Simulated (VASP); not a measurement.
These are LDA (Ceperley-Alder, Perdew-Zunger), VASP's LDA PAW potentials (set 64) (plane waves; VASP 6.6.1) values and carry that method's errors.

A VASP calculation is set up with these files.

### KPOINTS
```
Automatic mesh
0
Gamma
7 7 2
0 0 0
```

INCAR:
```
SYSTEM  =  MoSe2
PREC  =  Accurate; ENCUT  =  520; LREAL  =  F
LASPH  =  T
EDIFF  =  1E-6; NELM  =  100; ALGO  =  Normal
LMAXMIX  =  4
ISMEAR  =  0; SIGMA  =  0.05
IBRION  =  2; NSW  =  60; ISIF  =  3
EDIFFG  =  -0.02
LWAVE  =  F; LCHARG  =  F
```

POSCAR:
```
MoSe2
1.0
  1.6260059540  -2.8163253327   0.0000000000
  1.6260059540   2.8163253327   0.0000000000
  0.0000000000   0.0000000000  12.8622315880
Mo Se
2 4
Cart
  1.6260059540   0.9387769885   3.2155578970
  1.6260059540  -0.9387769885   9.6466736910
  1.6260059540   0.9387769885  11.3055948119
  1.6260059540  -0.9387769885   4.8744790179
  1.6260059540  -0.9387769885   1.5566367761
  1.6260059540   0.9387769885   7.9877525701
```

POTCAR, in this order: Mo_sv Se (LDA.64 set). Program: vasp_std.

What VASP printed:

**OUTCAR**
```
 ion  position               nearest neighbor table
   1  0.333  0.667  0.250-   4 2.51   5 2.51   4 2.51   5 2.51   4 2.51   5 2.51
   2  0.667  0.333  0.750-   3 2.51   6 2.51   3 2.51   6 2.51   3 2.51   6 2.51
   3  0.333  0.667  0.879-   2 2.51   2 2.51   2 2.51
   4  0.667  0.333  0.379-   1 2.51   1 2.51   1 2.51
   5  0.667  0.333  0.121-   1 2.51   1 2.51   1 2.51
   6  0.333  0.667  0.621-   2 2.51   2 2.51   2 2.51
  LATTYP: Found a hexagonal cell.
 ALAT       =     3.2520122604
 C/A-ratio  =     3.9551608536
 Subroutine PRICEL returns:
 Original cell was already a primitive cell.
 Subroutine GETGRP returns: Found 24 space group operations
The static configuration has the point symmetry D_3d.
 The point group associated with its full space group is D_6h.
The dynamic configuration has the point symmetry D_3d.
 Subroutine INISYM returns: Found 24 space group operations
 Subroutine IBZKPT returns following result:
 Found     16 irreducible k-points:

 Following reciprocal coordinates:
            Coordinates               Weight
  0.000000  0.000000  0.000000      1.000000
  0.142857  0.000000  0.000000      6.000000
  0.285714  0.000000  0.000000      6.000000
...
```

OSZICAR:
```
       N       E                     dE             d eps       ncg     rms          rms(c)
DAV:   1     0.469371804001E+03    0.46937E+03   -0.28761E+04  1120   0.157E+03
DAV:   2    -0.186052087357E+02   -0.48798E+03   -0.47707E+03  1212   0.401E+02
DAV:   3    -0.467840013884E+02   -0.28179E+02   -0.27965E+02  1313   0.809E+01
DAV:   4    -0.472813039360E+02   -0.49730E+00   -0.49645E+00  1169   0.109E+01
DAV:   5    -0.472925214567E+02   -0.11218E-01   -0.11212E-01  1347   0.138E+00    0.277E+01
DAV:   6    -0.459424439382E+02    0.13501E+01   -0.14620E+01  1158   0.213E+01    0.756E+00
DAV:   7    -0.456066146583E+02    0.33583E+00   -0.87099E+00  1136   0.146E+01    0.725E+00
DAV:   8    -0.452708659980E+02    0.33575E+00   -0.14203E+00  1233   0.650E+00    0.171E+00
DAV:   9    -0.452728706916E+02   -0.20047E-02   -0.12266E-01  1316   0.165E+00    0.830E-01
DAV:  10    -0.452681176398E+02    0.47531E-02   -0.25961E-02  1266   0.975E-01    0.107E-01
DAV:  11    -0.452681953344E+02   -0.77695E-04   -0.90476E-04  1300   0.167E-01    0.415E-02
DAV:  12    -0.452681839426E+02    0.11392E-04   -0.63964E-05  1235   0.447E-02    0.216E-02
DAV:  13    -0.452681820798E+02    0.18628E-05   -0.39634E-05  1292   0.347E-02    0.133E-02
DAV:  14    -0.452681814033E+02    0.67653E-06   -0.54568E-06  1081   0.141E-02
   1 F= -.45268181E+02 E0= -.45268181E+02  d E =-.452682E+02
       N       E                     dE             d eps       ncg     rms          rms(c)
DAV:   1    -0.452685792009E+02   -0.39712E-03   -0.24653E-02  1013   0.789E-01    0.104E-01
DAV:   2    -0.452685363283E+02    0.42873E-04   -0.17564E-03  1131   0.233E-01    0.804E-02
DAV:   3    -0.452685092602E+02    0.27068E-04   -0.11289E-04  1241   0.622E-02    0.403E-02
DAV:   4    -0.452685031415E+02    0.61187E-05   -0.41819E-05  1142   0.333E-02    0.149E-02
DAV:   5    -0.452685024774E+02    0.66409E-06   -0.57309E-06  1018   0.117E-02
   2 F= -.45268502E+02 E0= -.45268502E+02  d E =-.321074E-03
       N       E                     dE             d eps       ncg     rms          rms(c)
DAV:   1    -0.452687394838E+02   -0.23634E-03   -0.34199E-02   992   0.930E-01    0.122E-01
DAV:   2    -0.452686846183E+02    0.54865E-04   -0.24037E-03  1075   0.271E-01    0.938E-02
DAV:   3    -0.452686485827E+02    0.36036E-04   -0.15231E-04  1248   0.724E-02    0.471E-02
DAV:   4    -0.452686402745E+02    0.83082E-05   -0.56647E-05  1093   0.388E-02    0.174E-02
DAV:   5    -0.452686394028E+02    0.87173E-06   -0.78416E-06  1114   0.136E-02
   3 F= -.45268639E+02 E0= -.45268639E+02  d E =-.457999E-03
       N       E                     dE             d eps       ncg     rms          rms(c)
DAV:   1    -0.452688430940E+02   -0.20282E-03   -0.35882E-03  1006   0.418E-01    0.845E-02
DAV:   2    -0.452687708138E+02    0.72280E-04   -0.92788E-04  1110   0.189E-01    0.435E-02
DAV:   3    -0.452687396868E+02    0.31127E-04   -0.16426E-04  1098   0.603E-02    0.114E-02
DAV:   4    -0.452687370018E+02    0.26850E-05   -0.20735E-05  1083   0.268E-02    0.964E-03
DAV:   5    -0.452687372062E+02   -0.20442E-06   -0.96034E-07   709   0.555E-03
   4 F= -.45268737E+02 E0= -.45268737E+02  d E =-.978035E-04
       N       E                     dE             d eps       ncg     rms          rms(c)
DAV:   1    -0.452699873240E+02   -0.12503E-02   -0.32432E-02  1000   0.126E+00    0.258E-01
DAV:   2    -0.452693173128E+02    0.67001E-03   -0.86461E-03  1103   0.573E-01    0.133E-01
DAV:   3    -0.452690239482E+02    0.29336E-03   -0.15326E-03  1055   0.184E-01    0.350E-02
DAV:   4    -0.452689986543E+02    0.25294E-04   -0.19568E-04  1041   0.819E-02    0.291E-02
DAV:   5    -0.452690006602E+02   -0.20059E-05   -0.11147E-05  1114   0.178E-02    0.208E-02
DAV:   6    -0.452689990759E+02    0.15843E-05   -0.97190E-06  1025   0.148E-02    0.224E-03
DAV:   7    -0.452689990484E+02    0.27526E-07   -0.99644E-07   587   0.643E-03
   5 F= -.45268999E+02 E0= -.45268999E+02  d E =-.359646E-03
       N       E                     dE             d eps       ncg     rms          rms(c)
DAV:   1    -0.452733859394E+02   -0.43869E-02   -0.12963E-01  1000   0.252E+00    0.517E-01
DAV:   2    -0.452707058983E+02    0.26800E-02   -0.35345E-02  1103   0.115E+00    0.266E-01
DAV:   3    -0.452695360036E+02    0.11699E-02   -0.61247E-03  1063   0.369E-01    0.701E-02
DAV:   4    -0.452694357386E+02    0.10027E-03   -0.77558E-04  1041   0.163E-01    0.584E-02
DAV:   5    -0.452694436226E+02   -0.78840E-05   -0.45597E-05  1333   0.358E-02    0.416E-02
DAV:   6    -0.452694372472E+02    0.63754E-05   -0.38887E-05  1080   0.278E-02    0.431E-03
DAV:   7    -0.452694371370E+02    0.11016E-06   -0.38925E-06   969   0.114E-02
   6 F= -.45269437E+02 E0= -.45269437E+02  d E =-.797734E-03
       N       E                     dE             d eps       ncg     rms          rms(c)
DAV:   1    -0.452856866654E+02   -0.16249E-01   -0.52115E-01  1000   0.504E+00    0.104E+00
DAV:   2    -0.452748883232E+02    0.10798E-01   -0.14011E-01  1095   0.228E+00    0.531E-01
DAV:   3    -0.452702810438E+02    0.46073E-02   -0.24296E-02  1063   0.734E-01    0.141E-01
DAV:   4    -0.452698790447E+02    0.40200E-03   -0.30989E-03  1049   0.328E-01    0.118E-01
DAV:   5    -0.452699092096E+02   -0.30165E-04   -0.17744E-04  1339   0.715E-02    0.825E-02
DAV:   6    -0.452698839194E+02    0.25290E-04   -0.15113E-04  1161   0.551E-02    0.875E-03
DAV:   7    -0.452698834675E+02    0.45190E-06   -0.15626E-05  1097   0.226E-02    0.338E-03
DAV:   8    -0.452698834174E+02    0.50135E-07   -0.34308E-07   650   0.319E-03
   7 F= -.45269883E+02 E0= -.45269883E+02  d E =-.124401E-02
```

### OUTCAR
```
------------------------ aborting loop because EDIFF is reached ----------------------------------------
  FORCE on cell =-STRESS in cart. coord.  units (eV):
  Direction    XX          YY          ZZ          XY          YZ          ZX
  --------------------------------------------------------------------------------------
  Total        0.0788054      0.0788054     -0.0905182      0.0000000      0.0000000     -0.0000000
  in kB        1.0809790      1.0809793     -1.2416452      0.0000000      0.0000000     -0.0000000
  external PRESSURE =       0.3067710 kB  Pullay stress =       0.0000000 kB
  volume of cell :      116.80
      direct lattice vectors                 reciprocal lattice vectors
     1.625029480 -2.814634029  0.000000000     0.307686726 -0.177642988 -0.000000000
     1.625029480  2.814634029 -0.000000000     0.307686726  0.177642988 -0.000000000
     0.000000000  0.000000000 12.768383563    -0.000000000  0.000000000  0.078318449
  FREE ENERGIE OF THE ION-ELECTRON SYSTEM (eV)
  ---------------------------------------------------
  free  energy   TOTEN  =       -45.2698834174 eV

  energy  without entropy=      -45.2698834174  energy(sigma->0) =      -45.26988342

 reached required accuracy - stopping structural energy minimisation
```
(Selected blocks of OUTCAR.)

**CONTCAR**
```
MoSe2
   1.00000000000000
     1.6250294798136864   -2.8146340290628094    0.0000000000000000
     1.6250294798136864    2.8146340290628094   -0.0000000000000000
     0.0000000000000000    0.0000000000000000   12.7683835629108859
  Mo              Se
     2     4
Direct
     0.3333330000000032    0.6666669999999968    0.2500000000000000
     0.6666669999999968    0.3333330000000032    0.7500000000000000
     0.3333330000000032    0.6666669999999968    0.8801360961364751
     0.6666669999999968    0.3333330000000032    0.3801360961364752
     0.6666669999999968    0.3333330000000032    0.1198639038635248
     0.3333330000000032    0.6666669999999968    0.6198639038635249
```

The compound is MoSe2 in the 2H layered structure. This run relaxes it. Symmetry was kept, so distortions that lower it aren't found. The start is the result of an earlier pass.
